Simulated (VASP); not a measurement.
Relaxed, unreconstructed slabs of ZrN (rock salt). Level of theory: PBE GGA, VASP's PBE PAW potentials (set 64) (plane waves; VASP).

Slab and bulk use different k-meshes, so the surface energy is good to a few per cent at best.

Q: Order the faces (110) [12 atoms], (100) [16 atoms] by surface energy, lowest first.

A: (100) [16 atoms] (1.32 J/m²), (110) [12 atoms] (2.51 J/m²)

Q: And what are their work functions?

A: (110) [12 atoms] 2.79 eV, (100) [16 atoms] 2.33 eV.

Runs of the series that failed, ran out of time, didn't relax or are held back are left out, and each face is given by its thickest slab.

The cell is a thin slab with vacuum, built from ZrN (rock salt).
